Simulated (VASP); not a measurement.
Input for VASP

### POSCAR
```
Fe
1
   -1.4637000000     1.4637000000     1.4637000000
    1.4637000000    -1.4637000000     1.4637000000
    1.4637000000     1.4637000000    -1.4637000000
Fe
1
Direct
  0.0000000000   0.0000000000   0.0000000000
```

File KPOINTS:
```
Automatic mesh
0
Gamma
13 13 13
0 0 0
```

### INCAR
```
SYSTEM = Fe
PREC = Accurate
ENCUT = 400
EDIFF = 1E-6
NELM = 100
ALGO = Normal
LREAL = .FALSE.
LASPH = .TRUE.
ISMEAR = 1
SIGMA = 0.1
LMAXMIX = 4
ISPIN = 2
MAGMOM = 2.5
LORBIT = 10
LWAVE = .FALSE.
LCHARG = .FALSE.
ISIF = 2
METAGGA = R2SCAN
LEPSILON = .TRUE.
```

POTCAR, in this order: Fe (PBE.64 set). Program: vasp_std.

The run wrote:

### standard output
```
 POSCAR found type information on POSCAR Fe
 POSCAR found :  1 types and       1 ions
 Reading from existing POTCAR
 Reading from existing POTCAR

 -----------------------------------------------------------------------------
|                                                                             |
|               ----> ADVICE to this user running VASP <----                  |
|                                                                             |
|     You enforced a specific xc type in the INCAR file but a different       |
|     type was found in the POTCAR file.                                      |
|     I HOPE YOU KNOW WHAT YOU ARE DOING!                                     |
|                                                                             |
 -----------------------------------------------------------------------------

 LDA part: xc-table for (None), standard interpolation
 POSCAR, INCAR and KPOINTS ok, starting setup
 WAVECAR not read
 entering main loop
       N       E                     dE             d eps       ncg     rms          rms(c)
DAV:   1     0.679841499209E+01    0.67984E+01   -0.35613E+03  3216   0.883E+02
DAV:   2    -0.156314675820E+02   -0.22430E+02   -0.20619E+02  3035   0.120E+02
DAV:   3    -0.159079023939E+02   -0.27643E+00   -0.27596E+00  3462   0.186E+01
DAV:   4    -0.159096246000E+02   -0.17222E-02   -0.17221E-02  3300   0.134E+00
DAV:   5    -0.159096488533E+02   -0.24253E-04   -0.24253E-04  3361   0.145E-01    0.114E+01
DAV:   6    -0.144159634015E+02    0.14937E+01   -0.21318E+01  3200   0.741E+01    0.871E+00
DAV:   7    -0.143025966254E+02    0.11337E+00   -0.21265E+00  3287   0.203E+01    0.470E+00
DAV:   8    -0.143385637465E+02   -0.35967E-01   -0.10123E-01  3844   0.282E+00    0.225E+00
DAV:   9    -0.143289490246E+02    0.96147E-02   -0.87684E-02  3373   0.268E+00    0.700E-01
DAV:  10    -0.143336466192E+02   -0.46976E-02   -0.48069E-02  3481   0.218E+00    0.251E-01
DAV:  11    -0.143348240934E+02   -0.11775E-02   -0.24095E-03  3314   0.554E-01    0.779E-02
DAV:  12    -0.143348240332E+02    0.60219E-07   -0.26763E-05  3276   0.699E-02    0.436E-02
DAV:  13    -0.143348409612E+02   -0.16928E-04   -0.50428E-05  3504   0.661E-02    0.126E-02
DAV:  14    -0.143348394185E+02    0.15427E-05   -0.10934E-06  2283   0.125E-02    0.377E-03
DAV:  15    -0.143348385773E+02    0.84110E-06   -0.18250E-07  1527   0.481E-03
   1 F= -.14334839E+02 E0= -.14334886E+02  d E =0.141237E-03  mag=     2.6694

 -----------------------------------------------------------------------------
|                                                                             |
|     EEEEEEE  RRRRRR   RRRRRR   OOOOOOO  RRRRRR      ###     ###     ###     |
|     E        R     R  R     R  O     O  R     R     ###     ###     ###     |
|     E        R     R  R     R  O     O  R     R     ###     ###     ###     |
|     EEEEE    RRRRRR   RRRRRR   O     O  RRRRRR       #       #       #      |
|     E        R   R    R   R    O     O  R   R                               |
|     E        R    R   R    R   O     O  R    R      ###     ###     ###     |
|     EEEEEEE  R     R  R     R  OOOOOOO  R     R     ###     ###     ###     |
|                                                                             |
|     You have switched on METAGGA and linear-response routines. This         |
|     combination is currently not supported. If you have selected            |
|     LEPSILON=.TRUE., you can try using LCALCEPS=.TRUE. instead. In all      |
|     other cases, VASP will stop. SOOO sorry...                              |
|                                                                             |
|       ---->  I REFUSE TO CONTINUE WITH THIS SICK JOB ... BYE!!! <----       |
|                                                                             |
 -----------------------------------------------------------------------------
```

**Question.** From input and log, find the fault in this run and mend it.

**Answer.** The cause: LEPSILON was set with a meta-GGA. VASP stops with an error: You have switched on METAGGA and linear-response routines. This combination is currently not supported. If you have selected LEPSILON=.TRUE., you can try using LCALCEPS=.TRUE. instead. In all other cases, VASP will stop. SOOO sorry... ----> I REFUSE TO CONTINUE WITH THIS SICK JOB ... BYE!!! <---- To mend it, remove LEPSILON: bcc Fe is a metal, so it has no finite static dielectric constant to compute, and neither a GGA with LEPSILON nor finite fields (LCALCEPS) would give a meaningful one. For an insulator, either of those two would be the way out. The plain static run on this cell, without LEPSILON and with GGA = PE in place of METAGGA = R2SCAN, so that its energy can't be compared with the one in the log (PBE GGA, plane waves, VASP's PBE PAW potentials (set 64)) converges, and its OSZICAR ends with
```
   1 F= -.81795765E+01 E0= -.81793689E+01  d E =-.623027E-03  mag=     2.4626
```

The compound is Fe in the bcc structure. The cell was not relaxed at this level: it is stretched (cubic a = 2.927 Å, pressure about -12.8 GPa in PBE), so the moment is larger than at equilibrium.
